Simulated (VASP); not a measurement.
SiC (6h): the formation energy from VASP (plane waves, PAW) at several levels of theory. The references are the elements' solids at the same level; no temperature or zero-point terms are added.  The references are diamond-structure silicon and graphite. Graphite was relaxed without a dispersion term, so the distance and binding between its layers are unreliable; SiC itself is covalently bonded in all directions.

```
level   formation energy (eV/atom)
------  --------------------------
PBE                         -0.206
PBEsol                      -0.264
r2SCAN                      -0.307
```

The cell of the PBE run:

```
CSi
1.0
    1.54684    -2.67921     0.00000
    1.54684     2.67921     0.00000
    0.00000     0.00000    15.18064
Si C
6 6
Cartesian
  1.54684  -2.67921  15.17829
  0.00000   0.00000   7.58797
  1.54684  -0.89307  12.64680
  1.54684   0.89307   5.05648
  1.54684  -0.89307   2.52907
  1.54684   0.89307  10.11939
  1.54684   2.67921  13.27512
  1.54684  -2.67921   5.68480
  1.54684  -0.89307  10.74927
  1.54684   0.89307   3.15895
  1.54684  -0.89307   0.63153
  1.54684   0.89307   8.22184
```

Only levels that ran to the end are used.
